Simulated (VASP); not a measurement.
Computed with PBE GGA, VASP's PBE PAW potentials (set 64) (plane waves; VASP).

A VASP calculation is set up with these files.

**KPOINTS**
```
Automatic mesh
0
G
1 1 1
0 0 0
```

**POSCAR**
```
Ga31ZnAs32
1
   11.5222104212    -0.0000000000    -0.0000000000
   -0.0000000000    11.5222104212     0.0000000000
    0.0000000000     0.0000000000    11.5222104212
Ga As Zn
31 32 1
Direct
  0.5000000000   0.0000000000   0.0000000000
  0.7500000000   0.2500000000   0.0000000000
  0.7500000000   0.0000000000   0.2500000000
  0.0000000000   0.0000000000   0.0000000000
  0.2500000000   0.2500000000   0.0000000000
  0.5000000000   0.5000000000   0.0000000000
  0.7500000000   0.7500000000   0.0000000000
  0.2500000000   0.0000000000   0.2500000000
  0.5000000000   0.2500000000   0.2500000000
  0.7500000000   0.5000000000   0.2500000000
  0.5000000000   0.0000000000   0.5000000000
  0.7500000000   0.2500000000   0.5000000000
  0.7500000000   0.0000000000   0.7500000000
  0.0000000000   0.5000000000   0.0000000000
  0.2500000000   0.7500000000   0.0000000000
  0.0000000000   0.2500000000   0.2500000000
  0.2500000000   0.5000000000   0.2500000000
  0.5000000000   0.7500000000   0.2500000000
  0.0000000000   0.0000000000   0.5000000000
  0.2500000000   0.2500000000   0.5000000000
  0.7500000000   0.7500000000   0.5000000000
  0.2500000000   0.0000000000   0.7500000000
  0.5000000000   0.2500000000   0.7500000000
  0.7500000000   0.5000000000   0.7500000000
  0.0000000000   0.7500000000   0.2500000000
  0.0000000000   0.5000000000   0.5000000000
  0.2500000000   0.7500000000   0.5000000000
  0.0000000000   0.2500000000   0.7500000000
  0.2500000000   0.5000000000   0.7500000000
  0.5000000000   0.7500000000   0.7500000000
  0.0000000000   0.7500000000   0.7500000000
  0.6250000000   0.1250000000   0.1250000000
  0.8750000000   0.3750000000   0.1250000000
  0.8750000000   0.1250000000   0.3750000000
  0.1250000000   0.1250000000   0.1250000000
  0.3750000000   0.3750000000   0.1250000000
  0.6250000000   0.6250000000   0.1250000000
  0.8750000000   0.8750000000   0.1250000000
  0.3750000000   0.1250000000   0.3750000000
  0.6254130000   0.3791350000   0.3785160000
  0.8750000000   0.6250000000   0.3750000000
  0.6250000000   0.1250000000   0.6250000000
  0.8750000000   0.3750000000   0.6250000000
  0.8750000000   0.1250000000   0.8750000000
  0.1250000000   0.6250000000   0.1250000000
  0.3750000000   0.8750000000   0.1250000000
  0.1250000000   0.3750000000   0.3750000000
  0.3759360000   0.6266890000   0.3753570000
  0.6250000000   0.8750000000   0.3750000000
  0.1250000000   0.1250000000   0.6250000000
  0.3760740000   0.3791450000   0.6264650000
  0.6228940000   0.6213760000   0.6265390000
  0.8750000000   0.8750000000   0.6250000000
  0.3750000000   0.1250000000   0.8750000000
  0.6250000000   0.3750000000   0.8750000000
  0.8750000000   0.6250000000   0.8750000000
  0.1250000000   0.8750000000   0.3750000000
  0.1250000000   0.6250000000   0.6250000000
  0.3750000000   0.8750000000   0.6250000000
  0.1250000000   0.3750000000   0.8750000000
  0.3750000000   0.6250000000   0.8750000000
  0.6250000000   0.8750000000   0.8750000000
  0.1250000000   0.8750000000   0.8750000000
  0.4995300000   0.4975620000   0.5034130000
```

INCAR:
```
SYSTEM = Ga31ZnAs32
PREC = Normal
ENCUT = 400
EDIFF = 1E-5
NELM = 100
ALGO = Fast
LREAL = Auto
LASPH = .TRUE.
ISMEAR = 0
SIGMA = 0.05
GGA = PE
LMAXMIX = 4
LWAVE = .FALSE.
LCHARG = .FALSE.
NELMIN = 4
ISYM = 0
NELECT = 267.0
ISPIN = 2
NUPDOWN = 1
MAGMOM = 64*0.0156
LORBIT = 10
IBRION = 2
ISIF = 2
NSW = 60
EDIFFG = -0.03
```

POTCAR, in this order: Ga As Zn (PBE.64 set). Program: vasp_gam.

Output

### OSZICAR
```
       N       E                     dE             d eps       ncg     rms          rms(c)
DAV:   1     0.171435147087E+04    0.17144E+04   -0.96542E+04   664   0.116E+03
DAV:   2    -0.251111147913E+02   -0.17395E+04   -0.16561E+04   832   0.225E+02
DAV:   3    -0.249727394911E+03   -0.22462E+03   -0.21889E+03   788   0.861E+01
DAV:   4    -0.258292839375E+03   -0.85654E+01   -0.84712E+01   776   0.181E+01
DAV:   5    -0.258497181236E+03   -0.20434E+00   -0.20333E+00   832   0.278E+00    0.211E+01
RMM:   6    -0.252584870943E+03    0.59123E+01   -0.94869E+00   664   0.495E+00    0.127E+01
RMM:   7    -0.251837178851E+03    0.74769E+00   -0.12237E+01   664   0.521E+00    0.356E+00
RMM:   8    -0.251781079345E+03    0.56100E-01   -0.11241E+00   678   0.270E+00    0.205E+00
RMM:   9    -0.251740745468E+03    0.40334E-01   -0.71690E-01   664   0.149E+00    0.803E-01
RMM:  10    -0.251722092587E+03    0.18653E-01   -0.54599E-02   670   0.593E-01    0.355E-01
RMM:  11    -0.251724326222E+03   -0.22336E-02   -0.28898E-02   680   0.268E-01    0.214E-01
RMM:  12    -0.251725920987E+03   -0.15948E-02   -0.56337E-03   664   0.154E-01    0.496E-02
RMM:  13    -0.251726040993E+03   -0.12001E-03   -0.16546E-03   679   0.667E-02    0.373E-02
RMM:  14    -0.251726062076E+03   -0.21083E-04   -0.25805E-04   709   0.298E-02    0.271E-02
RMM:  15    -0.251726069072E+03   -0.69958E-05   -0.96344E-05   669   0.170E-02
   1 F= -.25172607E+03 E0= -.25171967E+03  d E =-.251726E+03  mag=     1.0000
       N       E                     dE             d eps       ncg     rms          rms(c)
DAV:   1    -0.251803991751E+03   -0.77930E-01   -0.35483E+00   752   0.328E+00    0.522E-01
RMM:   2    -0.251814228615E+03   -0.10237E-01   -0.13505E-01   666   0.675E-01    0.216E-01
RMM:   3    -0.251815558086E+03   -0.13295E-02   -0.20336E-02   682   0.272E-01    0.101E-01
RMM:   4    -0.251815704051E+03   -0.14597E-03   -0.43438E-03   719   0.112E-01    0.644E-02
RMM:   5    -0.251815738641E+03   -0.34590E-04   -0.83946E-04   724   0.562E-02    0.288E-02
RMM:   6    -0.251815755518E+03   -0.16877E-04   -0.17018E-04   656   0.252E-02    0.181E-02
RMM:   7    -0.251815759516E+03   -0.39975E-05   -0.39064E-05   465   0.128E-02
   2 F= -.25181576E+03 E0= -.25181152E+03  d E =-.896904E-01  mag=     1.0000
       N       E                     dE             d eps       ncg     rms          rms(c)
DAV:   1    -0.251825754275E+03   -0.99988E-02   -0.93924E-01   744   0.168E+00    0.270E-01
RMM:   2    -0.251828457020E+03   -0.27027E-02   -0.36235E-02   666   0.353E-01    0.110E-01
RMM:   3    -0.251828799653E+03   -0.34263E-03   -0.54936E-03   684   0.143E-01    0.510E-02
RMM:   4    -0.251828836708E+03   -0.37055E-04   -0.11533E-03   714   0.591E-02    0.321E-02
RMM:   5    -0.251828846851E+03   -0.10143E-04   -0.22981E-04   676   0.310E-02    0.158E-02
RMM:   6    -0.251828851373E+03   -0.45219E-05   -0.44682E-05   491   0.135E-02
   3 F= -.25182885E+03 E0= -.25182525E+03  d E =-.102782E+00  mag=     1.0000
       N       E                     dE             d eps       ncg     rms          rms(c)
DAV:   1    -0.251837463037E+03   -0.86162E-02   -0.50390E-01   704   0.132E+00    0.199E-01
RMM:   2    -0.251839096305E+03   -0.16333E-02   -0.20985E-02   664   0.269E-01    0.674E-02
RMM:   3    -0.251839361546E+03   -0.26524E-03   -0.32553E-03   678   0.110E-01    0.397E-02
RMM:   4    -0.251839367267E+03   -0.57208E-05   -0.54531E-04   689   0.458E-02    0.203E-02
RMM:   5    -0.251839375550E+03   -0.82834E-05   -0.14025E-04   684   0.232E-02    0.926E-03
RMM:   6    -0.251839377591E+03   -0.20405E-05   -0.27667E-05   451   0.109E-02
   4 F= -.25183938E+03 E0= -.25183605E+03  d E =-.105262E-01  mag=     1.0000
       N       E                     dE             d eps       ncg     rms          rms(c)
DAV:   1    -0.251840583235E+03   -0.12077E-02   -0.17993E-01   752   0.789E-01    0.120E-01
RMM:   2    -0.251841174181E+03   -0.59095E-03   -0.75959E-03   664   0.162E-01    0.405E-02
RMM:   3    -0.251841269282E+03   -0.95101E-04   -0.11869E-03   677   0.662E-02    0.240E-02
RMM:   4    -0.251841271906E+03   -0.26240E-05   -0.20374E-04   688   0.281E-02    0.123E-02
RMM:   5    -0.251841274998E+03   -0.30916E-05   -0.52601E-05   535   0.144E-02
   5 F= -.25184127E+03 E0= -.25183808E+03  d E =-.124236E-01  mag=     1.0000
       N       E                     dE             d eps       ncg     rms          rms(c)
DAV:   1    -0.251843933711E+03   -0.26618E-02   -0.84312E-02   704   0.547E-01    0.823E-02
RMM:   2    -0.251844167900E+03   -0.23419E-03   -0.33453E-03   666   0.110E-01    0.353E-02
RMM:   3    -0.251844223820E+03   -0.55920E-04   -0.64595E-04   713   0.461E-02    0.208E-02
RMM:   4    -0.251844223949E+03   -0.12884E-06   -0.70699E-05   573   0.188E-02
   6 F= -.25184422E+03 E0= -.25184110E+03  d E =-.294895E-02  mag=     1.0000
       N       E                     dE             d eps       ncg     rms          rms(c)
DAV:   1    -0.251845036924E+03   -0.81310E-03   -0.53844E-02   752   0.438E-01    0.661E-02
RMM:   2    -0.251845184235E+03   -0.14731E-03   -0.21340E-03   666   0.879E-02    0.293E-02
RMM:   3    -0.251845222600E+03   -0.38364E-04   -0.43107E-04   713   0.371E-02    0.175E-02
RMM:   4    -0.251845223485E+03   -0.88586E-06   -0.47234E-05   506   0.154E-02
   7 F= -.25184522E+03 E0= -.25184215E+03  d E =-.394849E-02  mag=     1.0000
       N       E                     dE             d eps       ncg     rms          rms(c)
DAV:   1    -0.251845275228E+03   -0.52629E-04   -0.58645E-03   768   0.145E-01    0.222E-02
RMM:   2    -0.251845290735E+03   -0.15507E-04   -0.23277E-04   666   0.289E-02    0.107E-02
RMM:   3    -0.251845295251E+03   -0.45154E-05   -0.49037E-05   499   0.123E-02    0.630E-03
RMM:   4    -0.251845295675E+03   -0.42474E-06   -0.59875E-06   374   0.532E-03
   8 F= -.25184530E+03 E0= -.25184224E+03  d E =-.402068E-02  mag=     1.0000
       N       E                     dE             d eps       ncg     rms          rms(c)
DAV:   1    -0.251846444591E+03   -0.11493E-02   -0.10023E-01   688   0.586E-01    0.796E-02
RMM:   2    -0.251846700445E+03   -0.25585E-03   -0.32149E-03   666   0.107E-01    0.297E-02
RMM:   3    -0.251846752641E+03   -0.52196E-04   -0.56424E-04   706   0.445E-02    0.185E-02
RMM:   4    -0.251846753216E+03   -0.57514E-06   -0.69247E-05   574   0.181E-02
   9 F= -.25184675E+03 E0= -.25184369E+03  d E =-.145754E-02  mag=     1.0000
```

OUTCAR:
```
------------------------ aborting loop because EDIFF is reached ----------------------------------------
  FORCE on cell =-STRESS in cart. coord.  units (eV):
  Direction    XX          YY          ZZ          XY          YZ          ZX
  --------------------------------------------------------------------------------------
  Total       23.4900462     23.4544490     23.4936008      0.0166029      0.0118256     -0.0146899
  in kB       24.6029422     24.5656585     24.6066653      0.0173895      0.0123858     -0.0153859
  external PRESSURE =      24.5917553 kB  Pullay stress =       0.0000000 kB
  volume of cell :     1529.70
      direct lattice vectors                 reciprocal lattice vectors
    11.522210421  0.000000000  0.000000000     0.086788903  0.000000000  0.000000000
     0.000000000 11.522210421  0.000000000     0.000000000  0.086788903  0.000000000
     0.000000000  0.000000000 11.522210421     0.000000000  0.000000000  0.086788903
  FREE ENERGIE OF THE ION-ELECTRON SYSTEM (eV)
  ---------------------------------------------------
  free  energy   TOTEN  =      -251.8467532163 eV

  energy  without entropy=     -251.8406360272  energy(sigma->0) =     -251.84369462

 total charge

# of ion       s       p       d       tot
------------------------------------------
    1        1.073   1.150   0.128   2.350
    2        1.075   1.140   0.126   2.341
    3        1.075   1.140   0.126   2.341
    4        1.078   1.140   0.126   2.344
    5        1.075   1.140   0.126   2.341
    6        1.077   1.139   0.126   2.342
    7        1.075   1.140   0.126   2.341
    8        1.075   1.140   0.126   2.341
    9        1.075   1.143   0.127   2.345
   10        1.075   1.143   0.127   2.345
   11        1.078   1.140   0.126   2.343
   12        1.075   1.143   0.127   2.345
   13        1.075   1.140   0.126   2.341
   14        1.073   1.150   0.128   2.351
   15        1.075   1.140   0.126   2.341
   16        1.075   1.140   0.126   2.341
   17        1.075   1.143   0.127   2.346
   18        1.075   1.143   0.127   2.346
   19        1.073   1.150   0.128   2.350
   20        1.075   1.143   0.127   2.345
   21        1.075   1.142   0.127   2.344
   22        1.075   1.140   0.126   2.341
   23        1.075   1.142   0.127   2.344
   24        1.075   1.143   0.127   2.345
   25        1.075   1.140   0.126   2.341
   26        1.077   1.139   0.126   2.342
   27        1.075   1.143   0.127   2.345
   28        1.075   1.140   0.126   2.341
   29        1.075   1.143   0.127   2.345
   30        1.075   1.142   0.127   2.344
   31        1.075   1.140   0.126   2.341
   32        1.208   1.597   0.024   2.829
   33        1.208   1.597   0.024   2.829
   34        1.208   1.597   0.024   2.828
   35        1.210   1.595   0.024   2.828
   36        1.210   1.593   0.024   2.826
   37        1.210   1.592   0.024   2.826
   38        1.210   1.595   0.024   2.828
   39        1.210   1.592   0.024   2.826
   40        1.206   1.606   0.025   2.837
   41        1.210   1.592   0.024   2.826
   42        1.210   1.592   0.024   2.825
   43        1.210   1.592   0.024   2.825
   44        1.210   1.595   0.024   2.828
   45        1.208   1.597   0.024   2.829
   46        1.208   1.597   0.024   2.828
   47        1.210   1.592   0.024   2.826
   48        1.206   1.607   0.025   2.838
   49        1.210   1.592   0.024   2.826
   50        1.208   1.597   0.024   2.829
   51        1.206   1.607   0.025   2.838
   52        1.206   1.606   0.025   2.838
   53        1.208   1.597   0.024   2.829
   54        1.208   1.597   0.024   2.829
   55        1.210   1.592   0.024   2.825
   56        1.208   1.597   0.024   2.829
   57        1.208   1.597   0.024   2.828
   58        1.210   1.592   0.024   2.825
   59        1.210   1.592   0.024   2.825
   60        1.208   1.597   0.024   2.829
   61        1.210   1.592   0.024   2.825
   62        1.208   1.597   0.024   2.829
   63        1.210   1.595   0.024   2.828
   64        0.558   0.493   9.753  10.804
--------------------------------------------------
tot         72.564  86.966  14.441 173.972

 magnetization (x)

# of ion       s       p       d       tot
------------------------------------------
    1        0.010   0.001  -0.000   0.011
    2        0.015   0.001  -0.000   0.016
    3        0.015   0.001  -0.000   0.016
    4        0.018   0.001  -0.000   0.019
    5        0.015   0.001  -0.000   0.016
    6        0.018   0.001  -0.000   0.019
    7        0.015   0.001  -0.000   0.016
    8        0.015   0.001  -0.000   0.016
    9        0.014   0.001  -0.000   0.015
   10        0.014   0.001  -0.000   0.015
   11        0.018   0.001  -0.000   0.019
   12        0.014   0.001  -0.000   0.015
   13        0.015   0.001  -0.000   0.016
   14        0.010   0.001  -0.000   0.011
   15        0.015   0.001  -0.000   0.016
   16        0.015   0.001  -0.000   0.016
   17        0.014   0.001  -0.000   0.015
...
```
(Selected blocks of OUTCAR.)

File CONTCAR:
```
Ga31ZnAs32
   1.00000000000000
    11.5222104212000005    0.0000000000000000    0.0000000000000000
     0.0000000000000000   11.5222104212000005    0.0000000000000000
     0.0000000000000000    0.0000000000000000   11.5222104212000005
  Ga              As              Zn
    31    32     1
Direct
     0.5000302469531471    0.0001838161081312    0.0002289489077645
     0.7495991156614215    0.2502664886604420    0.9999739384459820
     0.7495730209757080    0.9996620855468867    0.2505228359134152
     0.9999874970389852    0.9999825304776764    0.0000204183213154
     0.2505641368018970    0.2504834054128983    0.0005813576949241
     0.4999629942061874    0.4999332522616244    0.0002329964103467
     0.7495783638548762    0.7496331929087883    0.0003628055270081
     0.2505498306336094    0.0006051055792334    0.2505813077942664
     0.5024992185275068    0.2515501576636842    0.2515459525370696
     0.7487579290371318    0.4977212000073974    0.2514704353401801
     0.4999773267130272    0.0000836409657548    0.5000349064796251
     0.7487625317343560    0.2513855001794542    0.4976756438716369
     0.7495684558575403    0.0003509743959977    0.7495690181370079
     0.9999256556863854    0.5000218773437748    0.0003197383942419
     0.2502873207211103    0.7497266402477480    0.9999488614129544
     0.0004460057258284    0.2505345729365708    0.2505197561776606
     0.2514410317148277    0.5026170600762814    0.2514785015825054
     0.4975913817246105    0.7487530489505102    0.2514164144479439
     0.9998606556031671    0.0000082994898024    0.5001392701596508
     0.2512740877388496    0.2513410187570751    0.5025864691497152
     0.7486160051886606    0.7486232588322188    0.5025863870949361
     0.2504001644583649    0.9997050419361990    0.7496218936698691
     0.4975386354933242    0.2512636605413371    0.7489392620279395
     0.7488789075439332    0.5023409590675244    0.7490919417200934
     0.9996843257391989    0.7496660736718180    0.2505061767775009
     0.0000579258812486    0.4999754145622053    0.5000070765601008
     0.2513272959362474    0.7488376223404289    0.4975454231011979
     0.9998022403726646    0.2503262611266313    0.7496422043255793
     0.2509148078148273    0.4977568105252277    0.7491632388328692
     0.5024842389578320    0.7488088780847197    0.7490158424402018
     0.0002180748716912    0.7497587222853431    0.7495632447047221
     0.6248593658955661    0.1248947985756901    0.1251123567000736
     0.8751311936404437    0.3750881195915108    0.1250292237356104
     0.8751725198214043    0.1249073616369926    0.3751290312106814
     0.1250731437586549    0.1250972679305387    0.1251126959987996
     0.3751929697687309    0.3751880691931396    0.1259384154830968
     0.6248318869777262    0.6248836944940568    0.1257961356664263
     0.8749253086064638    0.8749741780071569    0.1250899310926611
     0.3752319184850803    0.1258836599612368    0.3752458441035344
     0.6239622453925676    0.3763466700211392    0.3763412559356363
     0.8743565630235687    0.6249496885489655    0.3752561109494207
     0.6248383380427790    0.1257599585133301    0.6248554594442485
     0.8744256029601137    0.3751276791181947    0.6249591072228331
     0.8749584561656247    0.1250283616273447    0.8749805882059029
     0.1248276629786765    0.6249050400573082    0.1250062289696672
     0.3751007683640834    0.8752933214213636    0.1250101537145668
     0.1258255428253409    0.3752122197950034    0.3751699443878060
     0.3760411176616607    0.6241991570975931    0.3761169404295901
     0.6248608368385168    0.8743131815651712    0.3752433187274275
     0.1248383772320221    0.1247817544354735    0.6249358508351921
     0.3756668241406267    0.3760796311597727    0.6245406713269985
     0.6241127937951012    0.6239872848879416    0.6245278938676240
     0.8750509943151713    0.8752013777121966    0.6249171843078357
     0.3750565667274833    0.1248260295501362    0.8752778727352031
     0.6249066975134743    0.3750314083966171    0.8745649368124421
     0.8752954541322518    0.6249815269680832    0.8753197751343411
     0.1248618791970423    0.8753324417616068    0.3751432426316549
     0.1256450098932626    0.6249772459892627    0.6248249905990162
     0.3751768416252742    0.8743478023610646    0.6249127931217909
     0.1247151971844157    0.3750181613425069    0.8754546801454318
     0.3750744446965233    0.6249650763839456    0.8745975435542580
     0.6249403791508406    0.8753579739177487    0.8753152581979071
     0.1250249067667733    0.8749955479491026    0.8749604749294988
     0.4997057632545789    0.5000647390854176    0.5007118218626033
```

**OUTCAR**
```
 val. band max:        2.5050614557   @ k =   0.0000   0.0000   0.0000

 cond. band min:       2.5325726844   @ k =   0.0000   0.0000   0.0000


 Fermi energy:         2.7415122043

 spin component 1

 k-point     1 :       0.0000    0.0000    0.0000
  band No.  band energies     occupation
      1      -9.9769      1.00000
      2      -9.1901      1.00000
      3      -9.1898      1.00000
      4      -9.1773      1.00000
      5      -9.1758      1.00000
      6      -9.1749      1.00000
      7      -9.1063      1.00000
      8      -8.5832      1.00000
      9      -8.5828      1.00000
     10      -8.5765      1.00000
     11      -8.5744      1.00000
     12      -8.5742      1.00000
     13      -8.5739      1.00000
     14      -8.5734      1.00000
     15      -8.5720      1.00000
     16      -8.5658      1.00000
     17      -8.5653      1.00000
     18      -8.5648      1.00000
     19      -8.5450      1.00000
     20      -8.4584      1.00000
     21      -8.4568      1.00000
     22      -8.4562      1.00000
     23      -8.2793      1.00000
     24      -7.8396      1.00000
     25      -7.8389      1.00000
     26      -7.8382      1.00000
     27      -7.7945      1.00000
     28      -7.7933      1.00000
     29      -7.7917      1.00000
     30      -7.7441      1.00000
     31      -7.7425      1.00000
     32      -7.7422      1.00000
     33      -4.2995      1.00000
     34      -4.2993      1.00000
     35      -4.2417      1.00000
     36      -4.2172      1.00000
     37      -4.2170      1.00000
     38      -4.2168      1.00000
     39      -4.1403      1.00000
     40      -4.1399      1.00000
     41      -4.0702      1.00000
     42      -4.0698      1.00000
     43      -4.0694      1.00000
     44      -4.0274      1.00000
     45      -4.0148      1.00000
     46      -4.0143      1.00000
     47      -4.0138      1.00000
     48      -4.0083      1.00000
     49      -4.0079      1.00000
...
```

The cell is charged, with a uniform compensating background. The supercell is sampled at Γ alone, which is coarse: total energies, pressure and levels can be off, energies of defects by several tenths of an eV.

The cell is a supercell with a defect, built from GaAs (zinc blende): Zn_Ga, charge -2. Zn on a Ga site is a single acceptor, already filled at charge -1. The second extra electron sits in the host's conduction band, spread over the whole cell, as the small, even site moments show. So this isn't a bound charge state of the defect, and the printed band edges are the two spin levels of that conduction state, not the edges of GaAs's band gap.
